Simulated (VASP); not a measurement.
Given:

```yaml
crystal:
  lattice:
    - [0.00000, 3.30279, 3.30279]
    - [3.30279, 0.00000, 3.30279]
    - [3.30279, 3.30279, 0.00000]
  atoms:
    - { symbol: Sn, position: [0.00000, 0.00000, 0.00000] }
    - { symbol: Sn, position: [0.25000, 0.25000, 0.25000] }
```

Method: rev-vdW-DF2, VASP's PBE PAW potentials (set 64) (plane waves; VASP 6.6.1). Numerical set-up: 520 eV cut-off, 11×11×11 Γ-centred mesh, tetrahedra with Blöchl corrections, potentials Sn_d.

Unless said otherwise, spin-orbit coupling is left out, though it shifts the bands of the heavy elements here.

Q: Tabulate the total density of states (states/eV per cell) against energy (eV; zero at the valence-band maximum or, without a gap, the Fermi level).

A: 
(E (eV), DOS (states/eV)): (-9.89, 0.37); (-9.66, 0.49); (-9.43, 0.61); (-9.20, 0.74); (-8.96, 0.91); (-8.73, 1.29); (-8.50, 1.16); (-8.27, 1.00); (-8.04, 0.85); (-7.80, 0.68); (-7.69, 0.63); (-7.46, 0.04); (-7.23, 0.04); (-7.00, 0.55); (-6.76, 0.66); (-6.53, 0.83); (-6.30, 1.02); (-6.07, 1.33); (-5.84, 0.77); (-5.61, 0.62); (-5.37, 0.50); (-5.14, 0.41); (-4.91, 0.35); (-4.68, 0.30); (-4.45, 0.24); (-4.22, 0.21); (-3.98, 0.18); (-3.75, 0.15); (-3.52, 0.12); (-3.29, 0.11); (-3.17, 0.32); (-2.94, 1.95); (-2.71, 1.38); (-2.48, 1.57); (-2.25, 1.96); (-2.02, 1.95); (-1.78, 1.81); (-1.55, 1.69); (-1.32, 1.60); (-1.09, 1.45); (-0.86, 0.84); (-0.63, 0.55); (-0.40, 0.32); (-0.16, 0.17); (0.07, 0.06); (0.30, 0.14); (0.53, 0.31); (0.76, 0.57); (0.99, 1.12); (1.23, 1.96); (1.34, 2.67); (1.57, 1.73); (1.80, 0.89); (2.04, 1.17); (2.27, 1.11); (2.50, 1.35); (2.73, 1.09); (2.96, 1.83); (3.19, 2.11); (3.43, 1.44)
Within 2 eV below the Fermi level the largest weight inside VASP's projection spheres is Sn p.

The compound is Sn in the diamond structure, grey tin, stable below 13 °C. It was relaxed first, which changed the volume by +5 %.
